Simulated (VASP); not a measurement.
Level of theory: PBE GGA, VASP's PBE PAW potentials (set 64) (plane waves; VASP).

VASP ran on this input.

File KPOINTS:
```
K-points
0
Gamma
6 6 4
```

File POSCAR:
```
Na2CN2
1
    2.5323321804    -2.5095680379    -0.0049780908
    2.5323321804     2.5095680379    -0.0049780908
   -1.9018207471     0.0000000000     5.2485751211
Na C N
2 1 2
Direct
  0.3247340165   0.3247340165   0.6900472209
  0.6752659835   0.6752659835   0.3099527791
  0.0000000000   0.0000000000   0.0000000000
  0.1555020599   0.1555020599   0.2274494359
  0.8444979401   0.8444979401   0.7725505641
```

**INCAR**
```
# general
SYSTEM=Na2CN2
PREC  =Accurate
ENCUT =500
LREAL =F   # projection in real space or not
LASPH =T

# electronic loop
EDIFF =1E-6
NELM  =100
ALGO  =Normal   # blocked Davidson

# smearing
ISMEAR=0
SIGMA =0.05   # width (eV)

# functional
GGA   =PE   # PBE

# output
LWAVE =F
LCHARG=T
```

POTCAR, in this order: Na_pv C N (PBE.64 set). Program: vasp_std.

The run wrote:

File OSZICAR:
```
       N       E                     dE             d eps       ncg     rms          rms(c)
DAV:   1     0.257806013905E+03    0.25781E+03   -0.14888E+04  1694   0.174E+03
DAV:   2    -0.108944373845E+02   -0.26870E+03   -0.26078E+03  2008   0.423E+02
DAV:   3    -0.341780646383E+02   -0.23284E+02   -0.22859E+02  2074   0.131E+02
DAV:   4    -0.348153370894E+02   -0.63727E+00   -0.63528E+00  2318   0.228E+01
DAV:   5    -0.348225064715E+02   -0.71694E-02   -0.71675E-02  2112   0.249E+00    0.110E+01
DAV:   6    -0.311021093277E+02    0.37204E+01   -0.13453E+01  2502   0.270E+01    0.486E+00
DAV:   7    -0.308535546298E+02    0.24855E+00   -0.12169E+00  2212   0.667E+00    0.299E+00
DAV:   8    -0.308280947286E+02    0.25460E-01   -0.16193E-01  2034   0.280E+00    0.103E+00
DAV:   9    -0.308296420381E+02   -0.15473E-02   -0.20378E-02  2164   0.105E+00    0.254E-01
DAV:  10    -0.308313637836E+02   -0.17217E-02   -0.32358E-03  1966   0.472E-01    0.136E-01
DAV:  11    -0.308316943442E+02   -0.33056E-03   -0.41692E-04  2030   0.172E-01    0.370E-02
DAV:  12    -0.308317439973E+02   -0.49653E-04   -0.12921E-04  2106   0.748E-02    0.948E-03
DAV:  13    -0.308317459691E+02   -0.19718E-05   -0.10957E-05  2160   0.273E-02    0.567E-03
DAV:  14    -0.308317457898E+02    0.17930E-06   -0.63067E-07  1622   0.628E-03
   1 F= -.30831746E+02 E0= -.30831746E+02  d E =-.592024E-17
```

**OUTCAR**
```
------------------------ aborting loop because EDIFF is reached ----------------------------------------
  FORCE on cell =-STRESS in cart. coord.  units (eV):
  Direction    XX          YY          ZZ          XY          YZ          ZX
  --------------------------------------------------------------------------------------
  Total        0.0181757      0.0145358      0.0503002      0.0000000      0.0000000     -0.0165354
  in kB        0.4368369      0.3493563      1.2089229      0.0000000      0.0000000     -0.3974144
  external PRESSURE =       0.6650387 kB  Pullay stress =       0.0000000 kB
  volume of cell :       66.66
      direct lattice vectors                 reciprocal lattice vectors
     2.532332180 -2.509568038 -0.004978091     0.197587194 -0.199237475  0.071595703
     2.532332180  2.509568038 -0.004978091     0.197587194  0.199237475  0.071595703
    -1.901820747  0.000000000  5.248575121     0.000374809  0.000000000  0.190663713
 POSITION                                       TOTAL-FORCE (eV/Angst)
 -----------------------------------------------------------------------------------
      0.33232      0.00000      3.61853         0.006196      0.000000     -0.010606
      2.83052      0.00000      1.62009        -0.006196      0.000000      0.010606
      0.00000      0.00000      0.00000         0.000000      0.000000      0.000000
      0.35500      0.00000      1.19224        -0.003497      0.000000      0.009476
      2.80785      0.00000      4.04638         0.003497      0.000000     -0.009476
 -----------------------------------------------------------------------------------
    total drift:                                0.000000     -0.000000     -0.000000
  FREE ENERGIE OF THE ION-ELECTRON SYSTEM (eV)
  ---------------------------------------------------
  free  energy   TOTEN  =       -30.8317457898 eV

  energy  without entropy=      -30.8317457898  energy(sigma->0) =      -30.83174579
```
(Selected blocks of OUTCAR.)

**OUTCAR**
```
 val. band max:        1.2561668671   @ k =  -0.0000  -0.0000   0.5000

 cond. band min:       4.2693702649   @ k =   0.0000   0.0000   0.0000


 Fermi energy:         1.5351392886

 k-point     1 :       0.0000    0.0000    0.0000
  band No.  band energies     occupation
      1     -21.3488      2.00000
      2     -21.2693      2.00000
      3     -21.2537      2.00000
      4     -21.2479      2.00000
      5     -21.2185      2.00000
      6     -21.2118      2.00000
      7     -16.3127      2.00000
      8     -14.1432      2.00000
      9      -4.5237      2.00000
     10      -2.6522      2.00000
     11      -2.5528      2.00000
     12      -2.3757      2.00000
     13       0.9649      2.00000
     14       1.0793      2.00000
     15       4.2694      0.00000
     16       7.5455      0.00000
     17       7.8799      0.00000
     18       8.7687      0.00000

 k-point     2 :       0.1667   -0.0000   -0.0000
  band No.  band energies     occupation
      1     -21.3451      2.00000
      2     -21.2851      2.00000
      3     -21.2505      2.00000
      4     -21.2438      2.00000
      5     -21.2289      2.00000
      6     -21.2154      2.00000
      7     -16.2654      2.00000
      8     -14.1272      2.00000
      9      -4.3989      2.00000
     10      -2.9589      2.00000
     11      -2.6036      2.00000
     12      -2.4349      2.00000
     13       0.7096      2.00000
     14       1.0643      2.00000
     15       4.8222      0.00000
     16       7.4425      0.00000
     17       7.7050      0.00000
     18       9.3151      0.00000

 k-point     3 :       0.3333   -0.0000   -0.0000
  band No.  band energies     occupation
      1     -21.3407      2.00000
      2     -21.3076      2.00000
      3     -21.2535      2.00000
      4     -21.2475      2.00000
      5     -21.2367      2.00000
      6     -21.2198      2.00000
      7     -16.1694      2.00000
      8     -14.0954      2.00000
      9      -4.1187      2.00000
...
```

The structure comes from a computed database's Na2CN2 entry (C2/m); how it stands against other phases isn't given here. It was relaxed first.
